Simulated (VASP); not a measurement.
# Zn5Pb (Amm2) in VASP: further runs

The runs below take Zn5Pb through single point, relaxation of cell and atoms, with PBEsol.

Program: VASP 6.6.1. These are calculated values, not measurements. Logs are shortened: lines on timing, memory, paths and dates and some standing lists are left out, and cuts for length are marked.

## Step 1: The cell of the first run

Symmetry: Amm2, No. 38, orthorhombic system. Conventional cell: a = 4.129 Å, b = 3.051 Å, c = 16.831 Å, α = 90.00°, β = 90.00°, γ = 90.00°. Pb (site symmetry mm2) has 2 Pb at 3.05 Å and 10 Zn at 3.06 to 3.60 Å within 4.0 Å. Zn (site symmetry mm2) has 10 Zn at 2.60 to 3.05 Å within 3.4 Å. Zn (site symmetry mm2) has 10 Zn at 2.63 to 3.05 Å and 2 Pb at 3.23 Å within 3.5 Å. Within 3.5 Å of Zn (site symmetry mm2) lie 8 Zn at 2.63 to 3.05 Å and 2 Pb at 3.07 Å. Zn (site symmetry mm2) has 6 Zn at 2.60 to 3.05 Å and 4 Pb at 3.06 Å within 3.4 Å. Zn (site symmetry mm2) has 12 Zn at 2.64 to 3.05 Å within 3.5 Å.

## Step 2: Single point, PBEsol

Contents of INCAR:

```
SYSTEM = Zn5Pb
  PREC = Accurate
  ENCUT = 520
  EDIFF = 1E-6
  ISMEAR = -1
  SIGMA = 0.05
  LREAL = .False.
  LASPH = .True.
  NELM = 60
  ALGO = Normal
  ISIF = 2
  LWAVE = .False.
  LCHARG = .False.
  GGA = PS
  NBANDS = 46
```

Contents of KPOINTS:

```
regular mesh
0
Gamma
  6 9 9
  0 0 0
```

Contents of POSCAR:

```
Zn5Pb
1.0
    4.1289901041      0.0000000000      0.0000000000
    0.0000000000      1.5257452261      8.4154448845
    0.0000000000     -1.5257452261      8.4154448845
Pb Zn
1 5
Direct
    0.5000000000      0.2291631267      0.2291631267
    0.5000000000      0.5356297840      0.5356297840
    0.5000000000      0.8983710100      0.8983710100
    0.0000000000      0.3641210318      0.3641210318
    0.0000000000      0.6297105386      0.6297105386
    0.0000000000     -0.0001954911     -0.0001954911
```

Potentials or basis: VASP PAW PBE potentials, release 64 (Pb_d, Zn).

Command:

```
$ cat potpaw_PBE.64/Pb_d/POTCAR potpaw_PBE.64/Zn/POTCAR > POTCAR
$ mpirun -np 1 vasp_std > vasp.out
```

OUTCAR:

```text
SYSTEM = Zn5Pb
   PREC = Accurate
   ENCUT = 520
   EDIFF = 1E-6
   ISMEAR = -1
   LREAL = .False.
   LASPH = .True.
   NELM = 60
   ISIF = 2
   GGA = PS

 ion  position               nearest neighbor table
   1  0.500  0.229  0.229-   5 3.06   5 3.06   5 3.06   5 3.06   4 3.07   4 3.07   3 3.23   3 3.23

   2  0.500  0.536  0.536-   5 2.60   5 2.60   6 2.64   6 2.64   6 2.64   6 2.64   3 2.77   3 2.77

   3  0.500  0.898  0.898-   4 2.63   4 2.63   4 2.63   4 2.63   6 2.68   6 2.68   2 2.77   2 2.77
                             1 3.23   1 3.23
   4  0.000  0.364  0.364-   3 2.63   3 2.63   3 2.63   3 2.63   6 2.75   6 2.75   1 3.07   1 3.07

   5  0.000  0.630  0.630-   2 2.60   2 2.60   6 2.67   6 2.67   1 3.06   1 3.06   1 3.06   1 3.06

   6  0.000  1.000  1.000-   2 2.64   2 2.64   2 2.64   2 2.64   5 2.67   5 2.67   3 2.68   3 2.68
                             4 2.75   4 2.75

  LATTYP: Found a base centered orthorhombic cell.
 ALAT       =     3.0514904522
 B/A-ratio  =     5.5156291762
 C/A-ratio  =     1.3531060211

  Lattice vectors:

 A1 = (   0.0000000000,   1.5257452261,  -8.4154448845)
 A2 = (   0.0000000000,   1.5257452261,   8.4154448845)
 A3 = (   4.1289901041,   0.0000000000,   0.0000000000)

Analysis of symmetry for initial positions (statically):
=====================================================================
 Subroutine PRICEL returns:
 Original cell was already a primitive cell.

 Routine SETGRP: Setting up the symmetry group for a
 base centered orthorhombic supercell.

 Subroutine GETGRP returns: Found  4 space group operations
 (whereof  4 operations were pure point group operations)
 out of a pool of  8 trial point group operations.

The static configuration has the point symmetry C_2v.

Analysis of symmetry for dynamics (positions and initial velocities):
=====================================================================
 Subroutine PRICEL returns:
 Original cell was already a primitive cell.

 Routine SETGRP: Setting up the symmetry group for a
 base centered orthorhombic supercell.

 Subroutine GETGRP returns: Found  4 space group operations
 (whereof  4 operations were pure point group operations)
 out of a pool of  8 trial point group operations.

The dynamic configuration has the point symmetry C_2v.

 Subroutine INISYM returns: Found  4 space group operations
 (whereof  4 operations are pure point group operations),
 and found     1 'primitive' translations

----------------------------------------------------------------------------------------

                                     Primitive cell

  volume of cell :     106.0310

  direct lattice vectors                    reciprocal lattice vectors
     4.128990104  0.000000000  0.000000000     0.242189973  0.000000000  0.000000000
     0.000000000  1.525745226  8.415444884     0.000000000  0.327708710  0.059414565
     0.000000000 -1.525745226  8.415444884     0.000000000 -0.327708710  0.059414565

  length of vectors
     4.128990104  8.552637669  8.552637669     0.242189973  0.333051181  0.333051181

  position of ions in fractional coordinates (direct lattice)
     0.500000000  0.229163127  0.229163127
     0.500000000  0.535629784  0.535629784
     0.500000000  0.898371010  0.898371010
     0.000000000  0.364121032  0.364121032
     0.000000000  0.629710539  0.629710539
     0.000000000  0.999804509  0.999804509

  ion indices of the primitive-cell ions
   primitive index   ion index
                 1           1
                 2           2
                 3           3
                 4           4
                 5           5
                 6           6

----------------------------------------------------------------------------------------

 KPOINTS: regular mesh

Automatic generation of k-mesh.
 Grid dimensions read from file:
 generate k-points for:    6    9    9

 Generating k-lattice:

  Cartesian coordinates                     Fractional coordinates (reciprocal lattice)
     0.040364995  0.000000000  0.000000000     0.166666667  0.000000000  0.000000000
     0.000000000  0.036412079  0.006601618     0.000000000  0.111111111 -0.000000000
     0.000000000 -0.036412079  0.006601618     0.000000000 -0.000000000  0.111111111

  Length of vectors
     0.040364995  0.037005687  0.037005687

  Shift w.r.t. Gamma in fractional coordinates (k-lattice)
     0.000000000  0.000000000  0.000000000

 Subroutine IBZKPT returns following result:
 ===========================================

 Found    100 irreducible k-points:

 Following reciprocal coordinates:
            Coordinates               Weight
  0.000000  0.000000  0.000000      1.000000
  0.166667  0.000000  0.000000      2.000000
  0.333333  0.000000  0.000000      2.000000
  0.500000  0.000000  0.000000      1.000000
  0.000000  0.111111  0.000000      4.000000
  0.166667  0.111111  0.000000      8.000000
[... 16 lines left out ...]
  0.333333  0.111111  0.111111      4.000000
  0.500000  0.111111  0.111111      2.000000
 [... further k-points ...]
   k-points           NKPTS =    100   k-points in BZ     NKDIM =    100   number of bands    NBANDS=     46
   number of dos      NEDOS =    301   number of ions     NIONS =      6
   total plane-waves  NPLWV = 131072
   dimension x,y,z NGX =    32 NGY =   64 NGZ =   64
   dimension x,y,z NGXF=    64 NGYF=  128 NGZF=  128
   ions per type =               1   5
   NGX,Y,Z   is equivalent  to a cutoff of  12.88, 12.44, 12.44 a.u.
   NGXF,Y,Z  is equivalent  to a cutoff of  25.77, 24.88, 24.88 a.u.
 SYSTEM =  Zn5Pb
   PREC   = accura    normal or accurate (medium, high low for compatibility)
   ISTART =      0    job   : 0-new  1-cont  2-samecut
   ICHARG =      2    charge: 1-file 2-atom 10-const
   ISPIN  =      1    spin polarized calculation?
   LNONCOLLINEAR =      F non collinear calculations
   LSORBIT =      F    spin-orbit coupling
   LASPH  =      T    aspherical Exc in radial PAW
   ENCUT  =  520.0 eV  38.22 Ry    6.18 a.u.   7.68 15.90 15.90*2*pi/ulx,y,z
   NELM   =     60;   NELMIN=  2; NELMDL= -5     # of ELM steps
   EDIFF  = 0.1E-05   stopping-criterion for ELM
   LREAL  =      F    real-space projection
   EDIFFG = 0.1E-04   stopping-criterion for IOM
   NSW    =      0    number of steps for IOM
   IBRION =     -1    ionic relax: 0-MD 1-quasi-New 2-CG
   NFREE  =      0    steps in history (QN), initial steepest desc. (CG)
   ISIF   =      2    stress and relaxation
   ISYM   =      2    0-nonsym 1-usesym 2-fastsym
   POTIM  = 0.5000    time-step for ionic-motion
   TEBEG  =    0.0;   TEEND  =   0.0 temperature during run
   PSTRESS=    0.0 pullay stress
   NELECT =      74.0000    total number of electrons
   NUPDOWN=      -1.0000    fix difference up-down
   EMIN   =  10.00;   EMAX   =-10.00  energy-range for DOS
   EFERMI =   0.00;   METHOD = LEGACY
   ISMEAR =    -1;   SIGMA  =   0.05  broadening in eV -4-tet -1-fermi 0-gaus
   EFERMI_NEDOS =   21; number of points for ismear=-14 and -15
   IALGO  =     38    algorithm
   IMIX   =      4    mixing-type and parameters
     AMIX     =   0.40;   BMIX     =  1.00
     AMIX_MAG =   1.60;   BMIX_MAG =  1.00
  volume/ion in A,a.u.               =      17.67       119.26
  Fermi-wavevector in a.u.,A,eV,Ry     =   1.452138  2.744142 28.690653  2.108703
  Thomas-Fermi vector in A             =   2.569554
   LORBIT       =      0    0 simple, 1 ext, 2 COOP (PROOUT), +10 PAW based schemes
   GGA     = PS    functional components
   LHFCALC =     F    Hartree Fock is set to
   AEXX    =    0.0000 exact exchange contribution
   IVDW    =     0    specifies the selected vdW correction
   LEPSILON=     F    determine dielectric tensor
   LRPA    =     F    only Hartree local field effects (RPA)
 non-spin polarized calculation
  energy-cutoff  :      520.00
  volume of cell :      106.03
 maximum number of plane-waves:      2885
 NGX is ok and might be reduce to    32
   NGX = 15   NGY = 31   NGZ = 31

 number of electron      73.9999949 magnetization

 Free energy of the ion-electron system (eV)
  ---------------------------------------------------
  ext. energy  EPLUGINS =         0.00000000
  ---------------------------------------------------
  free energy    TOTEN  =       -11.12821485 eV

  energy without entropy =      -11.11306462  energy(sigma->0) =      -11.12063974

 E-fermi :   4.1048     XC(G=0): -11.3086

 val. band max:        4.0935221990   @ k =   0.5000  -0.3333   0.2222
 cond. band min:       4.1238920594   @ k =   0.5000  -0.3333   0.3333
 fundamental gap:      0.0303698604
 Fermi energy:         4.1048496050

 k-point     1 :       0.0000    0.0000    0.0000
  band No.  band energies     occupation
      1     -13.2302      2.00000
      2     -12.7533      2.00000
      3     -12.7442      2.00000
      4     -12.5998      2.00000
      5     -12.5728      2.00000
      6      -7.0706      2.00000
[... 38 lines left out ...]
     45      11.5015      0.00000
     46      12.7875      0.00000

 k-point     2 :       0.1667    0.0000    0.0000
  band No.  band energies     occupation
      1     -13.2278      2.00000
      2     -12.7521      2.00000
      3     -12.7404      2.00000
      4     -12.5996      2.00000
      5     -12.5757      2.00000
      6      -6.8636      2.00000
[... 38 lines left out ...]
     45      10.5927      0.00000
     46      13.5296      0.00000

 k-point     3 :       0.3333    0.0000    0.0000
  band No.  band energies     occupation
      1     -13.2232      2.00000
      2     -12.7676      2.00000
      3     -12.7148      2.00000
      4     -12.5993      2.00000
      5     -12.5815      2.00000
      6      -6.3369      2.00000
[... 1018 lines left out ...]
     45      13.1708      0.00000
     46      13.7674      0.00000

 k-point    24 :       0.5000    0.1111    0.1111
  band No.  band energies     occupation
      1     -13.2210      2.00000
      2     -12.7753      2.00000
      3     -12.7019      2.00000
      4     -12.5991      2.00000
      5     -12.5844      2.00000
      6      -5.9685      2.00000
[... 38 lines left out ...]
     45      14.2205      0.00000
     46      14.5330      0.00000

 [... further k-points ...]

------------------------ aborting loop because EDIFF is reached ----------------------------------------

  FORCE on cell =-STRESS in cart. coord.  units (eV):
  Direction    XX          YY          ZZ          XY          YZ          ZX
  --------------------------------------------------------------------------------------
  -------------------------------------------------------------------------------------
  Total        0.2083353      0.1440870      0.1627648      0.0000000      0.0000000      0.0000000
  in kB        3.1480422      2.1772211      2.4594509      0.0000000      0.0000000      0.0000000
  external PRESSURE =       2.5949047 kB  Pullay stress =       0.0000000 kB

 VOLUME and BASIS-vectors are now :
 -----------------------------------------------------------------------------
  energy-cutoff  :      520.00
  volume of cell :      106.03
      direct lattice vectors                 reciprocal lattice vectors
     4.128990104  0.000000000  0.000000000     0.242189973  0.000000000  0.000000000
     0.000000000  1.525745226  8.415444884     0.000000000  0.327708710  0.059414565
     0.000000000 -1.525745226  8.415444884     0.000000000 -0.327708710  0.059414565

 POSITION                                       TOTAL-FORCE (eV/Angst)
 -----------------------------------------------------------------------------------
      2.06450      0.00000      3.85702         0.000000      0.000000     -0.000709
      2.06450      0.00000      9.01513         0.000000      0.000000      0.006392
      2.06450      0.00000     15.12038         0.000000      0.000000     -0.011461
      0.00000      0.00000      6.12848         0.000000      0.000000     -0.018172
      0.00000      0.00000     10.59859         0.000000      0.000000      0.023237
      0.00000      0.00000     16.82760         0.000000      0.000000      0.000713
 -----------------------------------------------------------------------------------
    total drift:                                0.000000     -0.000000     -0.000244

  FREE ENERGIE OF THE ION-ELECTRON SYSTEM (eV)
  ---------------------------------------------------
  free  energy   TOTEN  =       -11.1282148465 eV

  energy  without entropy=      -11.1130646240  energy(sigma->0) =      -11.12063974
```

Run time: 24 min. Hardware: 1 thread of AMD EPYC 7R13 (Zen 3), shared host; peak memory 0.55 GiB.

What came out:

```yaml
Free_energy: -11.1282 eV
Pressure: 0.3 GPa
Largest_force: 0.023 eV/Å
Band_gap_on_the_k_mesh: zero (band 37 reaches 5.16 eV, above the bottom of band 38 at 2.89 eV)
```

Forces on the atoms (eV/Å):
```
Pb   0.000  0.000 -0.001
Zn   0.000  0.000  0.006
Zn   0.000  0.000 -0.011
Zn   0.000  0.000 -0.018
Zn   0.000  0.000  0.023
Zn   0.000  0.000  0.001
```

Stress tensor (GPa, compression positive):
```
0.31 0.00 0.00
0.00 0.22 0.00
0.00 0.00 0.25
```

Caveat: the PAW data sets were made with another functional, which shifts forces and pressure a little; spin-orbit coupling is left out, which moves the levels of the heavy elements.

## Step 3: Relaxation of cell and atoms, PBEsol

This run uses another cell than the first one, of 20.06 Å³/atom, 1.135 times its volume.

Contents of INCAR:

```
SYSTEM = Zn5Pb
PREC = Accurate
ENCUT = 600
EDIFF = 1E-6
ISMEAR = -1
SIGMA = 0.05
LREAL = .False.
LASPH = .True.
NELM = 60
ALGO = Normal
ISIF = 3
LWAVE = .False.
LCHARG = .False.
GGA = PS
IBRION = 2
NSW = 90
EDIFFG = -0.015
KPAR = 4
```

Contents of KPOINTS:

```
Automatic mesh
0
Gamma
  6 9 9
  0 0 0
```

Contents of POSCAR:

```
Zn5Pb
1.0
    4.8900000000      0.0000000000      0.0000000000
    0.0000000000      1.5795000000      7.7905000000
    0.0000000000     -1.5795000000      7.7905000000
Pb Zn
1 5
Direct
    0.5000000000      0.2180000000      0.2180000000
    0.5000000000      0.5590000000      0.5590000000
    0.5000000000      0.8688000000      0.8688000000
    0.0000000000      0.3325000000      0.3325000000
    0.0000000000      0.6739000000      0.6739000000
    0.0000000000      0.0046000000      0.0046000000
```

Potentials or basis: VASP PAW PBE potentials, release 64 (Pb_d, Zn).

Command:

```
$ cat potpaw_PBE.64/Pb_d/POTCAR potpaw_PBE.64/Zn/POTCAR > POTCAR
$ mpirun -np 4 vasp_std > vasp.out
```

Wall time 45 min (4 MPI ranks of Intel Xeon 6975P-C (Granite Rapids), shared host); peak memory 0.87 GiB.

The run converged. Its results:

- Free energy: -11.1244 eV
- Relaxed volume: 17.81 Å³/atom
- Relaxed cell: a = 4.066 Å, b = 8.155 Å, c = 8.155 Å, α = 23.27°, β = 90.00°, γ = 90.00°
- Space group after relaxing (to 0.05 Å): Amm2 (No. 38)
- Energy gained by relaxing: 247.5 meV/atom
- Ionic steps: 28
- Pressure after relaxing: 0.0 GPa
- Largest force after relaxing: 0.008 eV/Å
- Band gap on the k mesh: zero (band 37 reaches 5.75 eV, above the bottom of band 38 at 2.53 eV)

Forces on the atoms (eV/Å):
```
Pb   0.000  0.000 -0.004
Zn   0.000  0.000 -0.002
Zn   0.000  0.000 -0.007
Zn   0.000  0.000  0.008
Zn   0.000  0.000  0.005
Zn   0.000  0.000  0.001
```

Stress tensor (GPa, compression positive):
```
-0.10  0.00  0.00
 0.00  0.10  0.00
 0.00  0.00  0.00
```

Step by step:
| step | energy change (eV) | largest force (eV/Å) | pressure (GPa) | volume (Å³) |
| --- | --- | --- | --- | --- |
| 1 | 0.0000 | 1.2008 | -3.19 | 120.34 |
| 2 | -0.2401 | 1.2582 | -1.32 | 113.51 |
| 3 | -0.4366 | 1.2847 | 3.63 | 102.93 |
| 4 | -0.6001 | 1.0580 | 3.16 | 102.40 |
| 5 | -0.9037 | 0.6900 | 3.53 | 100.84 |
| 6 | -0.9103 | 0.6474 | 4.23 | 100.33 |
| 7 | -0.9151 | 0.6655 | 3.94 | 100.54 |
| 8 | -1.0192 | 0.6107 | 0.38 | 105.43 |
| 9 | -1.0320 | 0.5822 | -1.27 | 108.26 |
| 10 | -1.0799 | 0.5564 | -1.27 | 108.09 |
| 11 | -1.2057 | 0.4212 | -1.09 | 107.54 |
| 12 | -1.3457 | 0.5063 | 0.29 | 106.16 |
| 13 | -1.4103 | 0.4554 | 0.43 | 106.38 |
| 14 | -1.4237 | 0.4338 | 0.50 | 106.45 |
| 15 | -1.4256 | 0.4246 | 0.59 | 106.48 |
| 16 | -1.4517 | 0.2798 | -0.27 | 107.60 |
| 17 | -1.4637 | 0.1235 | -1.20 | 108.97 |
| 18 | -1.4799 | 0.1361 | -0.19 | 107.19 |
| 19 | -1.4808 | 0.1419 | 0.06 | 106.73 |
| 20 | -1.4808 | 0.1425 | 0.09 | 106.67 |
| 21 | -1.4826 | 0.0972 | 0.08 | 106.72 |
| 22 | -1.4843 | 0.0359 | 0.02 | 106.82 |
| 23 | -1.4843 | 0.0372 | -0.01 | 106.83 |
| 24 | -1.4846 | 0.0290 | 0.00 | 106.81 |
| 25 | -1.4849 | 0.0196 | 0.02 | 106.79 |
| 26 | -1.4849 | 0.0154 | 0.05 | 106.74 |
| 27 | -1.4850 | 0.0117 | 0.03 | 106.77 |
| 28 | -1.4853 | 0.0078 | 0.00 | 106.86 |

Final structure:
```xyz
6
Lattice="4.0664 0.0000 0.0000 0.0000 1.6450 7.9877 0.0000 -1.6450 7.9877" Properties=species:S:1:pos:R:3 pbc="T T T"
Pb    2.0332    0.0000    3.6451
Zn    2.0332    0.0000    8.4632
Zn    2.0332    0.0000   14.2964
Zn    0.0000    0.0000    5.8941
Zn    0.0000    0.0000   10.0907
Zn    0.0000    0.0000    0.0537
```

Levels at points of the mesh, in eV from the Fermi level:
| k point | band 33 | band 34 | band 35 | band 36 | band 37 | band 38 | band 39 | band 40 | band 41 | band 42 |
| --- | --- | --- | --- | --- | --- | --- | --- | --- | --- | --- |
| (0.00, 0.00, 0.00) | -6.73 | -1.39 | -1.03 | -0.19 | 1.43 | 1.64 | 1.98 | 2.96 | 3.33 | 3.51 |
| (0.50, 0.00, 0.00) | -5.89 | -4.75 | -4.69 | -4.27 | 1.76 | 2.27 | 2.33 | 3.65 | 5.97 | 6.14 |

Caveat: the PAW data sets were made with another functional, which shifts forces and pressure a little; spin-orbit coupling is left out, which moves the levels of the heavy elements.
